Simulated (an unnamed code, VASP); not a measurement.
# ZrSe2 (2H ZrSe2 monolayer): VASP beside the unnamed code, part 2 of 2

One calculation is typed for both programs; each brings its own data sets. How far apart do they land? Of the first pair: The structure shown is the end of the unnamed-code relaxation below.

VASP 6.6.1 and the unnamed code.

So far. Step 4 (Side by side): The largest component of a force difference here is 19 meV/Å. A gap on the mesh is an upper bound, since the band edges may lie between its points. Where the cell holds vacuum, a pressure given here is an average over it and none of the material.

### Step 6. VASP: single point, PBE, start cell, pair 2

Level of this step: PBE; plane waves and PAW (Zr_sv, Se) (VASP).

The same cell, functional, mesh and smearing now go to VASP, with its own data sets.

Input file INCAR:

```
SYSTEM = ZrSe2
PREC = Accurate
ENCUT = 400
EDIFF = 1E-06
NELM = 120
ISMEAR = -1
SIGMA = 0.05
LREAL = .FALSE.
ALGO = Normal
GGA = PE
NBANDS = 18
LASPH = .TRUE.
LORBIT = 11
LWAVE = .FALSE.
LCHARG = .FALSE.
ISIF = 2
GGA_COMPAT = .FALSE.
EFERMI = MIDGAP
```

Input file POSCAR:

```
ZrSe2
1.0
    3.7583000000      0.0000000000      0.0000000000
   -1.8791500000      3.2547830000      0.0000000000
    0.0000000000      0.0000000000     16.8200000000
Zr Se
1 2
Direct
    0.0000000000      0.0000000000      0.5000000000
    0.3333332821      0.6666665643      0.6135787753
    0.3333332821      0.6666665643      0.3864212247
```

Input file KPOINTS:

```
Automatic mesh
0
Gamma
5 5 1
0 0 0
```

Potentials, in the order of the species: Zr_sv and Se (PBE family, release 64).

The run is started by

```bash
mpirun -np 1 vasp_std
```

Numbers of over 12 decimals in the logs are rounded to 6 here.

Log:

```text
[... set-up lines as in an earlier step ...]
 entering main loop
       N       E                     dE             d eps       ncg     rms          rms(c)
DAV:   1     0.163779055840E+03    0.16378E+03   -0.94618E+03   204   0.871E+02
DAV:   2    -0.365935946554E+01   -0.16744E+03   -0.16457E+03   248   0.229E+02
DAV:   3    -0.202584520271E+02   -0.16599E+02   -0.16550E+02   318   0.633E+01
DAV:   4    -0.206988969545E+02   -0.44044E+00   -0.43903E+00   256   0.106E+01
[...]
DAV:  19    -0.185548312725E+02   -0.58959E-05   -0.20593E-07   174   0.154E-03    0.129E-03
DAV:  20    -0.185548332336E+02   -0.19611E-05   -0.11295E-07   148   0.151E-03    0.383E-04
DAV:  21    -0.185548333544E+02   -0.12087E-06   -0.11072E-08   114   0.503E-04
   1 F= -.18554833E+02 E0= -.18554292E+02  d E =-.108330E-02
```

Parts of OUTCAR (step 6):

```text
  Total       -2.7683984     -2.7683979     -8.8922199      0.0000000      0.0000000     -0.0000000
  in kB      -21.5575646    -21.5575610    -69.2438655      0.0000000      0.0000000     -0.0000000
  external PRESSURE =     -37.4529970 kB  Pullay stress =       0.0000000 kB

 POSITION                                       TOTAL-FORCE (eV/Angst)
 -----------------------------------------------------------------------------------
      0.00000      0.00000      8.41000        -0.000000     -0.000000      0.000000
     -0.00000      2.16986     10.32040         0.000000      0.000000     -2.316953
     -0.00000      2.16986      6.49960         0.000000      0.000000      2.316953
 -----------------------------------------------------------------------------------
    total drift:                                0.000000      0.000253      0.000000

  FREE ENERGIE OF THE ION-ELECTRON SYSTEM (eV)
  ---------------------------------------------------
  free  energy   TOTEN  =       -18.5548333544 eV

  energy  without entropy=      -18.5537500518  energy(sigma->0) =      -18.55429170

[... 3 further parts left out ...]
[key lines of the parts left out:]
E-fermi :  -2.0768
```

### Step 7. Comparison

What differs besides the data sets and the points named for the pairs above, as far as they apply: the data sets hold 44 valence electrons in the unnamed code (on its default PAW (the set named soft_2) files) and 24 in VASP; the cutoff is 420 eV in the unnamed code and 400 eV in VASP. Total energies have different zeros and are not compared.

Forces (eV/Å; atoms numbered as in POSCAR):

| atom | unnamed code x, y, z | VASP x, y, z |
| --- | --- | --- |
| Zr1 | 0.000, 0.000, 0.000 | 0.000, 0.000, 0.000 |
| Se2 | 0.000, 0.000, -2.326 | 0.000, 0.000, -2.317 |
| Se3 | 0.000, 0.000, 2.326 | 0.000, 0.000, 2.317 |

The forces differ by 4.5 meV/Å r.m.s., which is 0.4 % of the r.m.s. force of 1.092 eV/Å (both taken over all components). Where the cell holds vacuum, a pressure given here is an average over it and none of the material.

### Step 8. The unnamed code: relaxation, PBE

This run makes the geometry at which the two programs are then compared.

The structure compared here is the end of the unnamed-code relaxation.

This is the run of step 5 again, met here at its other cell.

### Step 9. VASP: single point, PBE, cell relaxed in part, pair 3

The same cell, functional, mesh and smearing now go to VASP, with its own data sets.

Changes to INCAR since step 6:

```diff
@@ -2,3 +2,3 @@
 PREC = Accurate
-ENCUT = 400
+ENCUT = 500
 EDIFF = 1E-06
```

Input file POSCAR:

```
ZrSe2
1.0
    3.7079832096      0.0000000000      0.0000000000
   -1.8539916048      3.2112076563      0.0000000000
    0.0000000000      0.0000000000     16.8200000000
Zr Se
1 2
Direct
    0.0000000000      0.0000000000      0.5000000000
    0.3333333333      0.6666666667      0.6003019396
    0.3333333333      0.6666666667      0.3996980604
```

KPOINTS is that of step 6.

The run is started by

```bash
mpirun -np 1 vasp_std
```

Log:

```text
[... set-up lines as in an earlier step ...]
 entering main loop
       N       E                     dE             d eps       ncg     rms          rms(c)
DAV:   1     0.175219338956E+03    0.17522E+03   -0.10708E+04   204   0.104E+03
DAV:   2    -0.250562643032E+01   -0.17772E+03   -0.17490E+03   222   0.247E+02
DAV:   3    -0.203915884291E+02   -0.17886E+02   -0.17831E+02   334   0.669E+01
DAV:   4    -0.208029266341E+02   -0.41134E+00   -0.41003E+00   256   0.111E+01
[...]
DAV:  18    -0.191598849236E+02   -0.12924E-04   -0.75667E-07   192   0.223E-03    0.902E-04
DAV:  19    -0.191598881131E+02   -0.31895E-05   -0.14303E-07   178   0.996E-04    0.745E-04
DAV:  20    -0.191598884980E+02   -0.38487E-06   -0.11548E-08   128   0.359E-04
   1 F= -.19159888E+02 E0= -.19159857E+02  d E =-.635424E-04
```

From OUTCAR (step 9):

```text
  Total        0.0261041      0.0261041      0.0264105      0.0000000      0.0000000      0.0000000
  in kB        0.2088270      0.2088270      0.2112787      0.0000000      0.0000000      0.0000000
  external PRESSURE =       0.2096442 kB  Pullay stress =       0.0000000 kB

 POSITION                                       TOTAL-FORCE (eV/Angst)
 -----------------------------------------------------------------------------------
      0.00000      0.00000      8.41000        -0.000000      0.000000      0.000000
     -0.00000      2.14081     10.09708         0.000000     -0.000000      0.010835
     -0.00000      2.14081      6.72292         0.000000     -0.000000     -0.010835
 -----------------------------------------------------------------------------------
    total drift:                               -0.000000      0.000000     -0.000000

  FREE ENERGIE OF THE ION-ELECTRON SYSTEM (eV)
  ---------------------------------------------------
  free  energy   TOTEN  =       -19.1598884980 eV

  energy  without entropy=      -19.1598249556  energy(sigma->0) =      -19.15985673

[... 2 parts as in an earlier step ...]

[... 1 further part left out ...]
[key lines of the parts left out:]
E-fermi :  -2.1156
```

### Step 10. Comparison

What differs besides the data sets and the points named for the pairs above, as far as they apply: the data sets hold 44 valence electrons in the unnamed code (on its default PAW (the set named soft_2) files) and 24 in VASP. Total energies have different zeros and are not compared.

The two programs side by side:

| quantity | unnamed code | VASP | difference |
| --- | --- | --- | --- |
| pressure (GPa) | -0.01 | 0.02 | -0.03 |
| gap on the k mesh (eV) | 0.920 | 0.916 | +0.004 |

The largest component of a force difference here is 19 meV/Å. A gap on the mesh is an upper bound, since the band edges may lie between its points. Where the cell holds vacuum, a pressure given here is an average over it and none of the material.

### Step 11. What came out

| Item | Value |
| --- | --- |
| difference in gap on the k mesh (single point, PBE, cell relaxed in part, pair 1) | 0.0037 eV |
| r.m.s. force difference (single point, PBE, cell relaxed in part, pair 1) | 8.9 meV/Å |
| r.m.s. force difference (single point, PBE, start cell, pair 2) | 0.41 % of the r.m.s. force |
| difference in gap on the k mesh (single point, PBE, cell relaxed in part, pair 3) | 0.0036 eV |
| r.m.s. force difference (single point, PBE, cell relaxed in part, pair 3) | 8.9 meV/Å |

What this shows: The r.m.s. force difference is 8.9 meV/Å (single point, PBE, cell relaxed in part, pair 1), within the 12 meV/Å picked in this series as the mark of a large difference. The data sets hold unlike numbers of valence electrons (44 in the unnamed code and 24 in VASP), so part of the differences may come from the potentials. Pairs 1 and 3 hold one cell, so they aren't independent. Such differences can come from data sets, numerical settings and the points named under the comparisons, not from the functional's error against experiment.

[Lines on the potential files, build, host, timing and source positions are cut from VASP's logs without a mark.]

[Logs are printed without paths, hosts, clocks, repeated set-up lines and the standing remarks that a program may print on its own settings, such as how far it seeks lower states.]

[Hosts, paths, dates, database ids (printed as entryN), source tags and the programs' standing remarks are cut or masked in the printed files.]

[VASP runs that did not converge can be left out without a line of their own.]
